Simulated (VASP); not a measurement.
OSZICAR of a VASP run on TlBr (CsCl type):

OSZICAR:
```
       N       E                     dE             d eps       ncg     rms          rms(c)
DAV:   1     0.103684415062E+03    0.10368E+03   -0.92040E+03  1004   0.118E+03
DAV:   2     0.477686565241E+01   -0.98908E+02   -0.96836E+02  1232   0.241E+02
DAV:   3     0.134865209809E+01   -0.34282E+01   -0.34239E+01  1034   0.429E+01
DAV:   4     0.133540567310E+01   -0.13246E-01   -0.13246E-01  1172   0.324E+00
DAV:   5     0.133528739068E+01   -0.11828E-03   -0.11828E-03  1094   0.290E-01    0.459E+00
DAV:   6     0.138017625006E+02    0.12466E+02   -0.11775E+01   980   0.388E+01    0.374E+00
DAV:   7     0.132169696065E+02   -0.58479E+00   -0.94125E-01   980   0.111E+01    0.304E+00
DAV:   8     0.132578202101E+02    0.40851E-01   -0.39593E-02  1100   0.178E+00    0.219E+00
DAV:   9     0.132493082624E+02   -0.85119E-02   -0.22076E-01   980   0.392E+00    0.540E-01
DAV:  10     0.133046717015E+02    0.55363E-01   -0.65225E-02   980   0.293E+00    0.236E-01
DAV:  11     0.132741409948E+02   -0.30531E-01   -0.13283E-01   980   0.426E+00    0.317E-01
DAV:  12     0.132400624368E+02   -0.34079E-01   -0.53507E-02   980   0.302E+00    0.122E-01
DAV:  13     0.132362620925E+02   -0.38003E-02   -0.88270E-04  1028   0.272E-01    0.887E-02
DAV:  14     0.132356659699E+02   -0.59612E-03   -0.26537E-04  1088   0.123E-01    0.312E-02
DAV:  15     0.132357842293E+02    0.11826E-03   -0.38931E-05  1004   0.649E-02    0.155E-02
DAV:  16     0.132353930446E+02   -0.39118E-03   -0.12576E-04   980   0.131E-01    0.729E-03
DAV:  17     0.132353862919E+02   -0.67527E-05   -0.20072E-06  1088   0.112E-02    0.742E-03
DAV:  18     0.132353861686E+02   -0.12331E-06   -0.15915E-08   700   0.110E-03    0.750E-03
DAV:  19     0.132353832482E+02   -0.29203E-05   -0.70830E-07  1010   0.774E-03    0.204E-03
DAV:  20     0.132353768308E+02   -0.64174E-05   -0.25940E-06   992   0.174E-02    0.181E-03
DAV:  21     0.132353768939E+02    0.63100E-07   -0.15494E-08   730   0.123E-03
   1 F= 0.13235377E+02 E0= 0.13235377E+02  d E =0.000000E+00
       N       E                     dE             ncg
       N       E                     dE             ncg
```

**Question.** Which electronic solver shows in the log?

**Answer.** It is blocked Davidson (ALGO = Normal, or the opening steps of other solvers). The INCAR had ALGO = Normal.

**Question.** Can the final energy be trusted as converged?

**Answer.** Self-consistency was reached. It stopped with EDIFF = 1E-7, NELM = 100 (MS2 meta-GGA, plane waves, VASP's PBE PAW potentials (set 64)).

The compound is TlBr in the CsCl type structure. It was relaxed first.
